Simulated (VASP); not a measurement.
# Sb2TeO2 (P1) in VASP: a series of runs

The runs below take Sb2TeO2 through relaxation of cell and atoms, single point, with PBE, r2SCAN.

Everything below comes from runs of VASP 6.6.1. Logs are shortened: lines on timing, memory, paths and dates and some standing lists are left out, and cuts for length are marked.

### 1 The structure

The typed cell holds 10 atoms: a = 4.072 Å, b = 4.086 Å, c = 12.444 Å, α = 91.41°, β = 91.54°, γ = 92.19°.

The cell was built by a generator and needn't be a form met in nature.

### 2 Relaxation of cell and atoms, PBE

The input, INCAR:

```
PREC = Accurate
ENCUT = 520
EDIFF = 1E-6
ISMEAR = 0
SIGMA = 0.1
LREAL = False
LASPH = True
NELM = 120
ALGO = Normal
ISIF = 3
LWAVE = False
LCHARG = False
GGA = PE
IBRION = 2
NSW = 90
EDIFFG = -0.01
KPAR = 8
```

The input, KPOINTS:

```
regular mesh
0
Gamma
  6 6 4
```

The input, POSCAR:

```
Sb2TeO2
1.0
    4.0715598600      0.0000000000      0.0000000000
   -0.1558925100      4.0830119900      0.0000000000
   -0.3344662700     -0.3188827200     12.4352733000
Sb Te O
4 2 4
Direct
    0.5816915300      0.4172690600      0.8451515400
    0.0712900200      0.9013037700      0.6563316400
    0.0402983400      0.0776653600      0.3485983300
    0.4113830200      0.4480999200      0.1530510600
    0.9705889900      0.0318513000      0.0036424700
    0.4582329400      0.5082519700      0.5037173400
    0.9935458500      0.4945411900      0.7521585600
    0.4928733700      0.9921254800      0.7525294300
    0.4491495700      0.0452775700      0.2523144400
    0.9993013800      0.4931825700      0.2525924600
```

Potentials or basis: VASP PAW PBE potentials, release 64 (Sb, Te, O).

Launch:

```console
$ cat potpaw_PBE.64/Sb/POTCAR potpaw_PBE.64/Te/POTCAR potpaw_PBE.64/O/POTCAR > POTCAR
$ mpirun -np 8 vasp_std > vasp.out
```

OUTCAR:

```text
PREC = Accurate
   ENCUT = 520
   EDIFF = 1E-6
   ISMEAR = 0
   LREAL = False
   LASPH = True
   NELM = 120
   ISIF = 3
   GGA = PE
   IBRION = 2
   NSW = 90
   EDIFFG = -0.01

 ion  position               nearest neighbor table
   1  0.582  0.417  0.845-   8 2.08   7 2.08   7 2.66   8 2.67   5 3.01   5 3.46   5 3.56   2 3.67
                             2 3.69   2 3.75   2 3.78
   2  0.071  0.901  0.656-   8 2.08   7 2.09   8 2.70   7 2.71   6 2.98   6 3.42   6 3.51   1 3.67
                             1 3.69   1 3.75   1 3.78
   3  0.040  0.078  0.349-   9 2.08  10 2.11  10 2.64   9 2.66   6 3.02   4 3.27   6 3.52   6 3.58

   4  0.411  0.448  0.153-   9 2.09  10 2.12  10 2.66   9 2.70   5 3.00   3 3.27   5 3.45   5 3.57

   5  0.971  0.032  0.004-   4 3.00   1 3.01   4 3.45   1 3.46   1 3.56   4 3.57
   6  0.458  0.508  0.504-   2 2.98   3 3.02   2 3.42   2 3.51   3 3.52   3 3.58
   7  0.994  0.495  0.752-   1 2.08   2 2.09   1 2.66   2 2.71
   8  0.493  0.992  0.753-   1 2.08   2 2.08   1 2.67   2 2.70
   9  0.449  0.045  0.252-   3 2.08   4 2.09   3 2.66   4 2.70
  10  0.999  0.493  0.253-   3 2.11   4 2.12   3 2.64   4 2.66

  LATTYP: Found a triclinic cell.
 ALAT       =     5.6571580945
 B/A-ratio  =     0.7197182387
 C/A-ratio  =     2.1996657592
 COS(alpha) =     0.0268780227
 COS(beta)  =     0.0370991035
 COS(gamma) =     0.6921615561

  Lattice vectors:

 A1 = (   3.9156673500,   4.0830119900,   0.0000000000)
 A2 = (   4.0715598600,   0.0000000000,   0.0000000000)
 A3 = (   0.3344662700,   0.3188827200, -12.4352733000)

Analysis of symmetry for initial positions (statically):
=====================================================================
 Subroutine PRICEL returns:
 Original cell was already a primitive cell.

 Routine SETGRP: Setting up the symmetry group for a
 triclinic supercell.

 Subroutine GETGRP returns: Found  1 space group operations
 (whereof  1 operations were pure point group operations)
 out of a pool of  2 trial point group operations.

The static configuration has the point symmetry C_1 .

Analysis of symmetry for dynamics (positions and initial velocities):
=====================================================================
 Subroutine PRICEL returns:
 Original cell was already a primitive cell.

 Routine SETGRP: Setting up the symmetry group for a
 triclinic supercell.

 Subroutine GETGRP returns: Found  1 space group operations
 (whereof  1 operations were pure point group operations)
[... 141 lines left out ...]
  Thomas-Fermi vector in A             =   2.194606
   LORBIT       =      0    0 simple, 1 ext, 2 COOP (PROOUT), +10 PAW based schemes
   GGA     = PE    functional components
   LHFCALC =     F    Hartree Fock is set to
   AEXX    =    0.0000 exact exchange contribution
   IVDW    =     0    specifies the selected vdW correction
   LEPSILON=     F    determine dielectric tensor
   LRPA    =     F    only Hartree local field effects (RPA)
 conjugate gradient relaxation of ions
 non-spin polarized calculation
 Gauss-broadening in eV      SIGMA  =   0.10
  energy-cutoff  :      520.00
  volume of cell :      206.73
 maximum number of plane-waves:      5602
   NGX = 15   NGY = 15   NGZ = 47

--------------------------------------- Ionic step        1  -------------------------------------------

 number of electron      55.9999994 magnetization

 Free energy of the ion-electron system (eV)
  ---------------------------------------------------
  ext. energy  EPLUGINS =         0.00000000
  ---------------------------------------------------
  free energy    TOTEN  =       -50.64911413 eV

  energy without entropy =      -50.64909827  energy(sigma->0) =      -50.64910620

------------------------ aborting loop because EDIFF is reached ----------------------------------------

  FORCE on cell =-STRESS in cart. coord.  units (eV):
  Direction    XX          YY          ZZ          XY          YZ          ZX
  --------------------------------------------------------------------------------------
  -------------------------------------------------------------------------------------
  Total        0.1654088      0.0362801      0.0164393      0.0192568     -0.0157163     -0.0185506
  in kB        1.2819540      0.2811783      0.1274082      0.1492440     -0.1218044     -0.1437712
  external PRESSURE =       0.5635135 kB  Pullay stress =       0.0000000 kB
[... 113 lines left out ...]
  FREE ENERGIE OF THE ION-ELECTRON SYSTEM (eV)
  ---------------------------------------------------
  free  energy   TOTEN  =       -50.6495161738 eV

  energy  without entropy=      -50.6495031228  energy(sigma->0) =      -50.64950965

[... ionic steps 4 to 26 ...]

--------------------------------------- Ionic step       27  -------------------------------------------

 number of electron      55.9999998 magnetization

------------------------ aborting loop because EDIFF is reached ----------------------------------------
[... 83 lines left out ...]
--------------------------------------- Ionic step       29  -------------------------------------------

 number of electron      55.9999998 magnetization

 Free energy of the ion-electron system (eV)
  ---------------------------------------------------
  ext. energy  EPLUGINS =         0.00000000
  ---------------------------------------------------
  free energy    TOTEN  =       -50.65192966 eV

  energy without entropy =      -50.65192611  energy(sigma->0) =      -50.65192788

 E-fermi :   6.5636     XC(G=0):  -9.8338

 val. band max:        6.2964290385   @ k =   0.5000  -0.0000   0.2500
 cond. band min:       6.7973513333   @ k =   0.5000   0.5000   0.0000
 fundamental gap:      0.5009222949
 Fermi energy:         6.5635924556

 k-point     1 :       0.0000    0.0000    0.0000
  band No.  band energies     occupation
      1     -13.3318      2.00000
      2     -13.2670      2.00000
      3     -11.7008      2.00000
      4     -11.5110      2.00000
      5      -5.4692      2.00000
      6      -4.8881      2.00000
[... 877 lines left out ...]
     33       9.3268      0.00000
     34       9.7586      0.00000

 [... further k-points ...]

------------------------ aborting loop because EDIFF is reached ----------------------------------------

  FORCE on cell =-STRESS in cart. coord.  units (eV):
  Direction    XX          YY          ZZ          XY          YZ          ZX
  --------------------------------------------------------------------------------------
  -------------------------------------------------------------------------------------
  Total       -0.0242336     -0.0246037     -0.0151737      0.0204488      0.0079033     -0.0012368
  in kB       -0.1853623     -0.1881933     -0.1160633      0.1564126      0.0604522     -0.0094600
  external PRESSURE =      -0.1632063 kB  Pullay stress =       0.0000000 kB
[... 25 lines left out ...]
  FREE ENERGIE OF THE ION-ELECTRON SYSTEM (eV)
  ---------------------------------------------------
  free  energy   TOTEN  =       -50.6519296564 eV

  energy  without entropy=      -50.6519261050  energy(sigma->0) =      -50.65192788

 reached required accuracy - stopping structural energy minimisation
```

CONTCAR:

```text
Sb2TeO2
   1.00000000000000
     4.1030909335659933   -0.0125852198202844   -0.0001480704072994
    -0.1696692143821761    4.1063041359614676   -0.0095567486823390
    -0.3365586615501142   -0.3487759265378682   12.4345077508670894
  Sb              Te              O
     4     2     4
Direct
     0.5909487124928645    0.4114791965617891    0.8457808017460469
     0.0773748164002502    0.8958722091747058    0.6579124087842706
     0.0390013209762981    0.0870619972992188    0.3495028177165905
     0.4038136359988738    0.4472122642854625    0.1540192725397956
     0.9711836675454745    0.0319993361018828    0.0025121574008200
     0.4570208083593261    0.5127732658989328    0.5021763335106614
     0.9961116371307333    0.4919574982863167    0.7520703721510917
     0.4966942300671042    0.9907250261062888    0.7522237054052421
     0.4403209083355402    0.0483391074858829    0.2519113236949813
     0.9958852726935383    0.4921482887995211    0.2519780770505117

  0.00000000E+00  0.00000000E+00  0.00000000E+00
  0.00000000E+00  0.00000000E+00  0.00000000E+00
  0.00000000E+00  0.00000000E+00  0.00000000E+00
  0.00000000E+00  0.00000000E+00  0.00000000E+00
  0.00000000E+00  0.00000000E+00  0.00000000E+00
  0.00000000E+00  0.00000000E+00  0.00000000E+00
  0.00000000E+00  0.00000000E+00  0.00000000E+00
  0.00000000E+00  0.00000000E+00  0.00000000E+00
  0.00000000E+00  0.00000000E+00  0.00000000E+00
  0.00000000E+00  0.00000000E+00  0.00000000E+00
```

It took 11 min on 8 MPI ranks of Intel Xeon Platinum 8559C (Emerald Rapids), shared host; peak memory 0.65 GiB.

What came out:

- Free energy: -50.6519 eV
- Relaxed volume: 20.95 Å³/atom
- Relaxed cell: a = 4.103 Å, b = 4.110 Å, c = 12.444 Å, α = 91.67°, β = 91.55°, γ = 92.54°
- Space group after relaxing (to 0.05 Å): C2 (No. 5)
- Energy gained by relaxing: 0.3 meV/atom
- Ionic steps: 29
- Pressure after relaxing: 0.0 GPa
- Largest force after relaxing: 0.009 eV/Å
- Band gap on the k mesh: 0.50 eV, indirect (least direct gap 1.04 eV)

Forces in eV/Å, atoms in the order of the input:
```
Sb   0.003 -0.004  0.007
Sb  -0.001 -0.001  0.000
Sb  -0.004 -0.004  0.000
Sb  -0.002  0.007 -0.004
Te   0.004  0.005 -0.003
Te   0.002 -0.004  0.000
O    0.000  0.002 -0.004
O    0.002 -0.003 -0.005
O   -0.006  0.002  0.007
O    0.002  0.000  0.002
```

The path:
```tsv
step	energy change (eV)	largest force (eV/Å)	pressure (GPa)	volume (Å³)
1	0.0000	0.0399	0.06	206.73
2	-0.0003	0.0257	0.04	206.94
3	-0.0004	0.0636	-0.03	207.29
4	-0.0005	0.0545	-0.03	207.37
5	-0.0008	0.0425	0.02	207.62
6	-0.0008	0.0511	0.03	207.70
7	-0.0011	0.0322	-0.01	207.86
8	-0.0012	0.0355	-0.05	208.09
9	-0.0014	0.0237	0.01	208.09
10	-0.0015	0.0275	0.05	208.09
11	-0.0015	0.0307	0.06	208.09
12	-0.0017	0.0197	0.01	208.30
13	-0.0017	0.0322	-0.03	208.44
14	-0.0019	0.0232	-0.01	208.52
15	-0.0020	0.0259	0.03	208.65
16	-0.0021	0.0148	0.01	208.84
17	-0.0021	0.0183	0.00	208.94
18	-0.0023	0.0193	-0.01	209.09
19	-0.0023	0.0428	-0.01	209.29
20	-0.0023	0.0277	-0.02	209.19
21	-0.0024	0.0261	-0.01	209.23
22	-0.0025	0.0234	0.01	209.31
23	-0.0026	0.0155	-0.01	209.40
24	-0.0026	0.0161	-0.02	209.43
25	-0.0027	0.0225	0.02	209.39
26	-0.0027	0.0272	0.03	209.39
27	-0.0028	0.0188	-0.01	209.47
28	-0.0028	0.0156	-0.02	209.50
29	-0.0028	0.0093	-0.02	209.46
```

Final structure:
```yaml
crystal:
  lattice:
    - [4.10309, -0.01259, -0.00015]
    - [-0.16967, 4.10630, -0.00956]
    - [-0.33656, -0.34878, 12.43451]
  atoms:
    - { symbol: Sb, position: [0.59095, 0.41148, 0.84578] }
    - { symbol: Sb, position: [0.07737, 0.89587, 0.65791] }
    - { symbol: Sb, position: [0.03900, 0.08706, 0.34950] }
    - { symbol: Sb, position: [0.40381, 0.44721, 0.15402] }
    - { symbol: Te, position: [0.97118, 0.03200, 0.00251] }
    - { symbol: Te, position: [0.45702, 0.51277, 0.50218] }
    - { symbol: O, position: [0.99611, 0.49196, 0.75207] }
    - { symbol: O, position: [0.49669, 0.99073, 0.75222] }
    - { symbol: O, position: [0.44032, 0.04834, 0.25191] }
    - { symbol: O, position: [0.99589, 0.49215, 0.25198] }
```

Caveat: spin-orbit coupling is left out, which moves the levels of the heavy elements. As with any semilocal functional, this PBE gap is likely too small.

### 3 Relaxation of cell and atoms, PBE

This run uses another cell than the first one, of 20.95 Å³/atom, 1.013 times its volume.

INCAR, as its differences from that of step 2:

```diff
@@ -2,3 +2,3 @@
 ENCUT = 520
-EDIFF = 1E-6
+EDIFF = 1E-7
 ISMEAR = 0
@@ -14,4 +14,5 @@
 IBRION = 2
-NSW = 90
-EDIFFG = -0.01
+NSW = 60
+EDIFFG = -0.005
+POTIM = 0.3
 KPAR = 8
```

KPOINTS is that of step 2.

The input, POSCAR:

```
Sb2TeO2                                 
1.0
    4.1030909336     -0.0125852198     -0.0001480704
   -0.1696692144      4.1063041360     -0.0095567487
   -0.3365586616     -0.3487759265     12.4345077509
  Sb              Te              O             
     4     2     4
Direct
     0.5909487124928645    0.4114791965617891    0.8457808017460469
     0.0773748164002502    0.8958722091747058    0.6579124087842706
     0.0390013209762981    0.0870619972992188    0.3495028177165905
     0.4038136359988738    0.4472122642854625    0.1540192725397956
     0.9711836675454745    0.0319993361018828    0.0025121574008200
     0.4570208083593261    0.5127732658989328    0.5021763335106614
     0.9961116371307333    0.4919574982863167    0.7520703721510917
     0.4966942300671042    0.9907250261062888    0.7522237054052421
     0.4403209083355402    0.0483391074858829    0.2519113236949813
     0.9958852726935383    0.4921482887995211    0.2519780770505117
```

Potentials or basis: VASP PAW PBE potentials, release 64 (Sb, Te, O).

Launch:

```console
$ cat potpaw_PBE.64/Sb/POTCAR potpaw_PBE.64/Te/POTCAR potpaw_PBE.64/O/POTCAR > POTCAR
$ mpirun -np 8 vasp_std > vasp.out
```

It took 6.8 min on 8 MPI ranks of Intel Xeon Platinum 8559C (Emerald Rapids), shared host; peak memory 0.66 GiB.

Results (log left out):

```
Free energy                            : -50.6534 eV
Relaxed volume                         : 20.93 Å³/atom
Relaxed cell                           : a = 4.103 Å, b = 4.106 Å, c = 12.444 Å, α = 91.62°, β = 91.54°, γ = 92.52°
Space group after relaxing (to 0.05 Å) : C2 (No. 5)
Energy gained by relaxing              : 0.0 meV/atom
Ionic steps                            : 17
Pressure after relaxing                : 0.0 GPa
Largest force after relaxing           : 0.005 eV/Å
Band gap on the k mesh                 : 0.50 eV, indirect (least direct gap 1.05 eV)
```

Forces in eV/Å, atoms in the order of the input:
```
Sb   0.003  0.001  0.002
Sb   0.000  0.000  0.002
Sb   0.002  0.003 -0.002
Sb  -0.003 -0.001 -0.002
Te   0.000 -0.001 -0.001
Te   0.002  0.002  0.000
O    0.001 -0.002  0.000
O    0.000 -0.003  0.000
O   -0.003 -0.002  0.003
O   -0.001  0.002 -0.001
```

The path:
```csv
step,energy change (eV),largest force (eV/Å),pressure (GPa),volume (Å³)
1,0.0000,0.0111,-0.01,209.46
2,0.0000,0.0066,0.00,209.44
3,0.0000,0.0108,0.01,209.41
4,0.0000,0.0064,0.00,209.41
5,0.0000,0.0105,-0.01,209.42
6,0.0000,0.0086,-0.01,209.40
7,-0.0001,0.0088,0.01,209.34
8,0.0000,0.0178,0.04,209.24
9,-0.0001,0.0105,0.02,209.31
10,-0.0001,0.0094,0.02,209.31
11,-0.0001,0.0077,0.01,209.31
12,-0.0001,0.0112,-0.01,209.31
13,-0.0001,0.0092,0.00,209.30
14,-0.0001,0.0107,0.01,209.26
15,-0.0001,0.0054,0.00,209.27
16,-0.0001,0.0075,-0.01,209.28
17,-0.0001,0.0047,0.00,209.26
```

Final structure:
```cif
data_structure
_symmetry_space_group_name_H-M 'P 1'
_symmetry_Int_Tables_number 1
_cell_length_a 4.1025
_cell_length_b 4.1064
_cell_length_c 12.4437
_cell_angle_alpha 91.621
_cell_angle_beta 91.540
_cell_angle_gamma 92.523
_cell_volume 209.26
loop_
_atom_site_label
_atom_site_type_symbol
_atom_site_fract_x
_atom_site_fract_y
_atom_site_fract_z
_atom_site_occupancy
Sb1 Sb 0.59140 0.41054 0.84583 1
Sb2 Sb 0.07802 0.89576 0.65785 1
Sb3 Sb 0.03744 0.08679 0.34960 1
Sb4 Sb 0.40251 0.44942 0.15423 1
Te1 Te 0.97363 0.03206 0.00238 1
Te2 Te 0.45697 0.51124 0.50208 1
O1 O 0.99688 0.49124 0.75201 1
O2 O 0.49772 0.99015 0.75203 1
O3 O 0.43910 0.04918 0.25198 1
O4 O 0.99467 0.49318 0.25210 1
```

Levels at points of the mesh, in eV from the valence-band top:
| k point | band 24 | band 25 | band 26 | band 27 | band 28 | band 29 | band 30 | band 31 | band 32 | band 33 |
| --- | --- | --- | --- | --- | --- | --- | --- | --- | --- | --- |
| (0.00, 0.00, 0.00) | -1.41 | -1.17 | -1.11 | -0.39 | -0.39 | 0.65 | 1.42 | 1.95 | 2.34 | 2.61 |
| (0.50, 0.00, 0.00) | -1.40 | -0.55 | -0.41 | -0.22 | 0.00 | 1.92 | 2.19 | 2.33 | 2.63 | 3.02 |
| (0.00, 0.50, 0.00) | -1.40 | -0.54 | -0.41 | -0.21 | -0.01 | 1.93 | 2.19 | 2.35 | 2.64 | 3.01 |
| (0.50, 0.50, 0.00) | -2.26 | -1.96 | -1.91 | -1.28 | -0.94 | 0.50 | 0.91 | 2.54 | 2.63 | 2.83 |
| (0.00, 0.00, 0.50) | -1.48 | -1.12 | -1.12 | -0.48 | -0.45 | 1.03 | 1.05 | 2.32 | 2.45 | 2.88 |
| (0.50, 0.00, 0.50) | -1.38 | -0.56 | -0.38 | -0.22 | 0.00 | 1.91 | 2.12 | 2.54 | 2.70 | 3.02 |
| (0.00, 0.50, 0.50) | -1.37 | -0.56 | -0.38 | -0.21 | -0.01 | 1.91 | 2.12 | 2.54 | 2.71 | 3.02 |
| (0.50, 0.50, 0.50) | -2.24 | -2.20 | -1.75 | -1.34 | -1.22 | 1.28 | 1.44 | 1.57 | 1.69 | 3.10 |

Caveat: spin-orbit coupling is left out, which moves the levels of the heavy elements. A hybrid or GW would open this gap; PBE tends to underestimate it.

(Part 1 of 2 ends here.)
